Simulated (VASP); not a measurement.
Consider the following.

```yaml
crystal:
  lattice:
    - [0.00000, 1.78672, 1.78672]
    - [1.78672, 0.00000, 1.78672]
    - [1.78672, 1.78672, 0.00000]
  atoms:
    - { symbol: C, position: [0.00000, 0.00000, 0.00000] }
    - { symbol: C, position: [0.25000, 0.25000, 0.25000] }
```

Computed with PBE GGA, VASP's PBE PAW potentials (set 64) (plane waves; VASP). Numerical set-up: 600 eV cut-off, 14×14×14 Γ-centred mesh, Gaussian smearing of 0.050 eV, potentials C.

Stress in GPa, positive for a compressed cell; the cube axes lie along x, y and z, and the ions stay on their sites.

| strain | σxx | σyy | σzz |
|---|---|---|---|
| none | -0.68 | -0.68 | -0.68 |
| εxx = +0.5 %, εyy = +0.5 % | -6.43 | -6.43 | -1.89 |
| εxx = -0.5 %, εyy = -0.5 % | 5.31 | 5.31 | 0.60 |
| εxx = +1.0 %, εyy = +1.0 % | -11.95 | -11.95 | -3.03 |
| εxx = -1.0 %, εyy = -1.0 % | 11.55 | 11.55 | 1.95 |
| εxx = +1.5 %, εyy = +1.5 % | -17.24 | -17.24 | -4.11 |
| εxx = -1.5 %, εyy = -1.5 % | 18.04 | 18.04 | 3.38 |
| εxx = +2.0 %, εyy = +2.0 % | -22.32 | -22.32 | -5.13 |
| εxx = -2.0 %, εyy = -2.0 % | 24.81 | 24.81 | 4.89 |

**Question.** Fit C11 and C12 to these rows, and predict the stress for εxx = +3.0 %, εyy = +3.0 %.

**Answer.** Least squares on Δσ_i = −C11 ε_i − C12 (ε_j + ε_k) over all components shown gives C11 = 1052 GPa and C12 = 125 GPa, and so σxx, σyy, σzz = -35.99, -35.99, -8.18 GPa. The run gave -31.83, -31.83, -6.99 GPa; the difference holds the non-linear terms and numerical noise.

Left out are shears, moved atoms, failed runs and, from the fit, strains over 2.5 %.

The compound is C in the diamond structure.
